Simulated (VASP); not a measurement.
A 63-atom supercell of Si (diamond) holds O on the Si site with a neighbouring Si vacancy in charge state -1. It is relaxed twice with PBE, and the HSE06 energy of each fixed structure is then computed with the total moment held at 1 and at 3 μB. These are HSE06 screened hybrid, VASP's PBE PAW potentials (set 64) (plane waves; VASP) values and carry that method's errors. Numerical set-up: PREC = Normal, LREAL = Auto, ISYM = 0, NELECT = 255.0, EDIFF = 1E-5, 400 eV cut-off, 1×1×1 Γ-centred mesh, Gaussian smearing of 0.050 eV, potentials Si O.

The cell is charged, with a uniform compensating background. The supercell is sampled at Γ alone, which is coarse: total energies, pressure and levels can be off, energies of defects by several tenths of an eV.

Which spin state lies lower, and by how much?

The state with 1 μB lies lower, by 0.92 eV.

The cell is a supercell with a defect, built from Si (diamond). The cell's shape and the atoms' positions come from PBE, and were not relaxed further with HSE06.
